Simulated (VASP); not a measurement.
Cost and result of VASP (PAW) for the bulk modulus of IrO2 (rutile). Static lattice, third-order Birch-Murnaghan fit over five volumes. The cost counts the five points of the equation of state, with the same mesh and cut-off at every level. With PBE it took about 10 core-minutes. Costs are core time on shared hosts, one run each; read them as rough ratios.

| level | k-mesh | cut-off (eV) | bulk modulus (GPa) | cost over PBE |
|---|---|---|---|---|
| LDA | 7×7×10 | 520 | 311 | within a factor of 2 |
| PBE | 7×7×10 | 520 | 263 | reference |
| PBEsol | 7×7×10 | 520 | 291 | within a factor of 2 |
| r2SCAN | 7×7×10 | 520 | 289 | about 5 times |
| SCAN | 7×7×10 | 520 | [?] | [?] |

Task: Complete the blanks.

Result: 
- SCAN, bulk modulus (GPa): 294
- SCAN, cost over PBE: about 7 times

Left out are levels that failed, ran on another kind of processor or have no fit band path; at most nine are shown.

The compound is IrO2 in the rutile structure.
